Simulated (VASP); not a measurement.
All values below come from PBE GGA, VASP's PBE PAW potentials (set 64) (plane waves; VASP 6.6.1).

VASP input:

### INCAR
```
! general
SYSTEM     = B32N31
PREC       = Normal
ENCUT      = 400
LREAL      = Auto
LASPH      = T
ISYM       = 0
NELECT     = 249.0

! electronic loop
EDIFF      = 1E-6
NELM       = 100
NELMIN     = 4
ALGO       = Fast

! smearing
ISMEAR     = 0
SIGMA      = 0.05

! functional
GGA        = PE

! spin
ISPIN      = 2
MAGMOM     = 63*0.0476
NUPDOWN    = 3

! output
LWAVE      = T
LCHARG     = F
LORBIT     = 11

! other
LHYPERFINE = T
```

KPOINTS:
```
Automatic mesh
0
Gamma
1 1 1
0 0 0
```

File POSCAR:
```
B32N31
1
    7.2488848259     0.0000000000     0.0000000000
    0.0000000000     7.2488848259     0.0000000000
    0.0000000000     0.0000000000     7.2488848259
B N
32 31
Direct
  0.4979928287   0.9998506207   0.9996417310
  0.7485003451   0.2510871554   0.0012797973
  0.7484292970   0.0013746775   0.2507907632
  0.9984860349   0.0013518697   0.0011092387
  0.2482163355   0.2486638218   0.9987583371
  0.4992309313   0.5000984963   0.0003859190
  0.7512733690   0.7513741359   0.9989786583
  0.2481378199   0.9988993862   0.2485162579
  0.4839382520   0.2412358665   0.2414145180
  0.7784396131   0.5262555673   0.2230159544
  0.4990905052   0.0002981254   0.4998766616
  0.7774817412   0.2238933212   0.5252893389
  0.7512262781   0.9992513533   0.7511209058
  0.0012585039   0.5020143790   0.9979524211
  0.2499787771   0.7504231697   0.0002233363
  0.9999483982   0.2501875719   0.2498167324
  0.2480712834   0.5006849930   0.2501009379
  0.4994345669   0.7501097153   0.2506954572
  0.0012440063   0.9982269059   0.5017682015
  0.2479165691   0.2502012110   0.5006171398
  0.4837942478   0.5081721551   0.5083163954
  0.7486207030   0.7491299444   0.4998104549
  0.2498629825   0.0003332262   0.7503458554
  0.4993452896   0.2509391989   0.7501048891
  0.7485030004   0.5000206695   0.7489595736
  0.0013545126   0.7524859540   0.2483411303
  0.9999511699   0.5011629669   0.5007836659
  0.2485594903   0.7514283743   0.5012278584
  0.0012299579   0.2485665157   0.7521863700
  0.2485122537   0.5013321952   0.7512978001
  0.4982339767   0.7504499624   0.7502997735
  0.9988030118   0.7497417840   0.7494867667
  0.6239044710   0.1281790670   0.1280589179
  0.8763405183   0.3742229059   0.1237853321
  0.8759489261   0.1243246103   0.3739623611
  0.1253584157   0.1240865082   0.1238661455
  0.3747857855   0.3744279999   0.1246666966
  0.6245848851   0.6231294219   0.1250045485
  0.8750155377   0.8755949826   0.1240689364
  0.3745882185   0.1245371964   0.3744057285
  0.8768440625   0.6246113487   0.3741965978
  0.6244432814   0.1254470989   0.6226592781
  0.8763828093   0.3744044015   0.6239979618
  0.8749183710   0.1244099150   0.8752010424
  0.1261923944   0.6248367093   0.1231688792
  0.3758426632   0.8738602161   0.1240956333
  0.1250765177   0.3738318555   0.3736437041
  0.3742352227   0.6238311417   0.3735654410
  0.6254487450   0.8738397666   0.3737110792
  0.1259626706   0.1233726954   0.6246919152
  0.3740742537   0.3736297173   0.6238784699
  0.6243145833   0.6205201595   0.6203733936
  0.8749436234   0.8727118923   0.6237757053
  0.3757958317   0.1242447119   0.8737306544
  0.6254592909   0.3739188077   0.8738005295
  0.8749937389   0.6240224254   0.8722853143
  0.1260087730   0.8744392792   0.3741348294
  0.1252919156   0.6241157560   0.6239552157
  0.3759055781   0.8744271206   0.6238058876
  0.1259777266   0.3742559281   0.8740860690
  0.3759585687   0.6238743607   0.8743323201
  0.6252859280   0.8744316258   0.8740240676
  0.1255476401   0.8739310849   0.8737895041
```

POTCAR, in this order: B N (PBE.64 set). Program: vasp_gam. Read from the step before: WAVECAR.

The resulting files:

OSZICAR:
```
       N       E                     dE             d eps       ncg     rms          rms(c)
DAV:   1    -0.555197038927E+03   -0.55520E+03   -0.11035E-04   704   0.275E-02    0.177E-02
RMM:   2    -0.555197025269E+03    0.13658E-04   -0.32658E-05   662   0.130E-02    0.718E-03
RMM:   3    -0.555197030235E+03   -0.49665E-05   -0.18110E-05   675   0.838E-03    0.924E-03
RMM:   4    -0.555197029380E+03    0.85527E-06   -0.28046E-06   505   0.380E-03
   1 F= -.55519703E+03 E0= -.55519694E+03  d E =-.177208E-03  mag=     3.0000
```

**OUTCAR**
```
------------------------ aborting loop because EDIFF is reached ----------------------------------------
  FORCE on cell =-STRESS in cart. coord.  units (eV):
  Direction    XX          YY          ZZ          XY          YZ          ZX
  --------------------------------------------------------------------------------------
  Total      -26.7816580    -31.1762333    -31.1933664      1.8788607     -4.3266525      1.6282881
  in kB     -112.6508424   -131.1356055   -131.2076722      7.9029924    -18.1990616      6.8490168
  external PRESSURE =    -124.9980401 kB  Pullay stress =       0.0000000 kB
  volume of cell :      380.90
      direct lattice vectors                 reciprocal lattice vectors
     7.248884826  0.000000000  0.000000000     0.137952254  0.000000000  0.000000000
     0.000000000  7.248884826  0.000000000     0.000000000  0.137952254  0.000000000
     0.000000000  0.000000000  7.248884826     0.000000000  0.000000000  0.137952254
  FREE ENERGIE OF THE ION-ELECTRON SYSTEM (eV)
  ---------------------------------------------------
  free  energy   TOTEN  =      -555.1970293802 eV

  energy  without entropy=     -555.1968521721  energy(sigma->0) =     -555.19694078

 total charge

# of ion       s       p       d       tot
------------------------------------------
    1        0.667   1.325   0.000   1.992
    2        0.667   1.334   0.000   2.001
    3        0.667   1.335   0.000   2.001
    4        0.669   1.344   0.000   2.013
    5        0.670   1.340   0.000   2.010
    6        0.668   1.335   0.000   2.003
    7        0.666   1.326   0.000   1.992
    8        0.670   1.341   0.000   2.011
    9        0.696   1.281   0.000   1.977
   10        0.710   1.354   0.000   2.063
   11        0.668   1.335   0.000   2.003
   12        0.711   1.350   0.000   2.061
   13        0.666   1.326   0.000   1.992
   14        0.667   1.333   0.000   2.000
   15        0.669   1.346   0.000   2.015
   16        0.667   1.341   0.000   2.008
   17        0.670   1.342   0.000   2.013
   18        0.668   1.338   0.000   2.005
   19        0.667   1.333   0.000   2.000
   20        0.670   1.342   0.000   2.012
   21        0.694   1.274   0.000   1.968
   22        0.667   1.336   0.000   2.003
   23        0.669   1.345   0.000   2.014
   24        0.668   1.338   0.000   2.005
   25        0.667   1.336   0.000   2.004
   26        0.668   1.332   0.000   1.999
   27        0.668   1.340   0.000   2.008
   28        0.670   1.343   0.000   2.013
   29        0.668   1.331   0.000   1.999
   30        0.670   1.344   0.000   2.014
   31        0.667   1.325   0.000   1.992
   32        0.669   1.346   0.000   2.015
   33        1.224   2.685   0.000   3.909
   34        1.226   2.710   0.000   3.937
   35        1.226   2.709   0.000   3.935
   36        1.222   2.704   0.000   3.926
   37        1.228   2.696   0.000   3.924
   38        1.226   2.697   0.000   3.923
   39        1.223   2.697   0.000   3.920
   40        1.228   2.697   0.000   3.925
   41        1.228   2.702   0.000   3.930
   42        1.226   2.697   0.000   3.923
   43        1.228   2.700   0.000   3.928
   44        1.223   2.697   0.000   3.920
   45        1.223   2.702   0.000   3.924
   46        1.222   2.700   0.000   3.923
   47        1.227   2.694   0.000   3.921
   48        1.227   2.704   0.000   3.931
   49        1.227   2.693   0.000   3.920
   50        1.223   2.702   0.000   3.925
   51        1.227   2.705   0.000   3.932
   52        1.224   2.685   0.000   3.909
   53        1.223   2.697   0.000   3.920
   54        1.222   2.701   0.000   3.923
   55        1.227   2.693   0.000   3.920
   56        1.223   2.697   0.000   3.920
   57        1.229   2.700   0.000   3.929
   58        1.223   2.701   0.000   3.924
   59        1.222   2.699   0.000   3.922
   60        1.229   2.700   0.000   3.929
   61        1.222   2.699   0.000   3.921
   62        1.229   2.684   0.000   3.913
   63        1.226   2.684   0.000   3.911
--------------------------------------------------
tot         59.503 126.324   0.000 185.828

 magnetization (x)

# of ion       s       p       d       tot
------------------------------------------
    1        0.003   0.009   0.000   0.012
    2        0.000   0.008   0.000   0.008
    3        0.000   0.007   0.000   0.008
    4       -0.000   0.006   0.000   0.006
    5        0.002   0.013   0.000   0.016
    6        0.000   0.007   0.000   0.007
    7        0.001   0.009   0.000   0.011
    8        0.002   0.013   0.000   0.016
    9        0.026   0.150   0.000   0.176
   10        0.012   0.148   0.000   0.160
   11        0.000   0.007   0.000   0.007
   12        0.011   0.138   0.000   0.149
   13        0.001   0.009   0.000   0.011
   14        0.001   0.004   0.000   0.004
   15        0.000   0.004   0.000   0.005
   16        0.001   0.012   0.000   0.013
   17        0.001   0.004   0.000   0.005
   18        0.000   0.004   0.000   0.004
...
```
(Selected blocks of OUTCAR.)

At this cut-off the stress carries a Pulay error, which pulls relaxed volumes low. The cell is charged, with a uniform compensating background.  The supercell is sampled at Γ alone, which is coarse: total energies, pressure and levels can be off, energies of defects by several tenths of an eV.

The cell is a supercell with a defect, built from BN (zinc blende): vac_N, charge +2. NUPDOWN holds it in a high-spin state (quartet), which is an excited state here: the highest filled spin-up level (11.02 eV) lies far above the lowest empty spin-down level (7.05 eV). The energy and moments are not those of the ground state.
